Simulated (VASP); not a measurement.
Set up this calculation in VASP 6.6.1, as the native input.

```yaml
Task: single point
Functional: HSE06
Potentials_or_basis: VASP PAW PBE potentials, release 64 (Mn_pv, Se, H)
Cutoff: 520 eV
k_mesh: 3 × 3 × 2
Occupations: fermi-dirac, width 0.1 eV
Spin: no spin polarisation
Dipole_correction: no
Exchange_at_q_=_0: truncated
Grid_for_exact_exchange_PRECFOCK: Fast
Screening_parameter: 0.2079 1/A
Further_INCAR_settings: ALGO = Normal; EDIFF = 1e-07; NBANDS = 22
```

Crystal: MnH2Se2.

```xyz
5
Lattice="2.0274 3.5116 0.0000 -2.0274 3.5116 0.0000 0.0000 0.0000 5.5895" Properties=species:S:1:pos:R:3 pbc="T T T"
Mn    0.0000    0.0000    0.0000
Se   -0.0002    2.3412    1.2632
Se    0.0002    4.6821    4.3263
H    -0.0002    2.3412    2.4929
H     0.0002    4.6821    3.0966
```

The cell was built by a generator and needn't be a form met in nature.

One way to write it, as run:

POSCAR

```
MnH2Se2
1.0
    2.0274440000      3.5116330000      0.0000000000
   -2.0274440000      3.5116330000      0.0000000000
    0.0000000000      0.0000000000      5.5895080000
Mn Se H
1 2 2
Direct
    0.0000000000      0.0000000000      0.0000000000
    0.3333000000      0.3334000000      0.2260000000
    0.6667000000      0.6666000000      0.7740000000
    0.3333000000      0.3334000000      0.4460000000
    0.6667000000      0.6666000000      0.5540000000
```

INCAR.step1

```
SYSTEM = MnH2Se2
PREC = Accurate ; ENCUT = 520
EDIFF = 1E-5 ; ISMEAR = -1
SIGMA = 0.1 ; LREAL = .False.
LASPH = .True. ; NELM = 100
ALGO = Normal ; ISIF = 2
LWAVE = .True. ; LCHARG = .False.
NBANDS = 22 ; GGA = PE
```

INCAR.step2

```
SYSTEM = MnH2Se2
PREC = Accurate ; ENCUT = 520
EDIFF = 1E-7 ; ISMEAR = -1
SIGMA = 0.1 ; LREAL = .False.
LASPH = .True. ; NELM = 100
ALGO = Normal ; ISIF = 2
LWAVE = .False. ; LCHARG = .False.
GGA = PE ; LHFCALC = .True.
HFSCREEN = 0.2079 ; PRECFOCK = Fast
NBANDS = 22 ; ISTART = 1
```

KPOINTS

```
Automatic mesh
0
Gamma
  3 3 2
  0 0 0
```

Potentials or basis: VASP PAW PBE potentials, release 64 (Mn_pv, Se, H).

Command:

```console
$ cat potpaw_PBE.64/Mn_pv/POTCAR potpaw_PBE.64/Se/POTCAR potpaw_PBE.64/H/POTCAR > POTCAR
$ cp INCAR.step1 INCAR
$ mpirun -np 1 vasp_std > vasp.out
$ cp INCAR.step2 INCAR
$ mpirun -np 1 vasp_std > vasp.out
```

Results of the run:

```json
{"Pressure": "8.2 GPa", "Largest force": "10.328 eV/Å", "Band gap on the k mesh": "none (metal or under the smearing width)"}
```

Caveat: the k mesh is coarse (spacing up to 0.60 Å⁻¹), so the values aren't converged, least of all with exact exchange; the PAW data sets were made with another functional, which shifts forces and pressure a little; the run has no spin polarisation.

It took 19 min on 1 thread of Intel(R) Xeon(R) Platinum 8559C (Emerald Rapids) (shared host), peak memory 0.29 GiB.
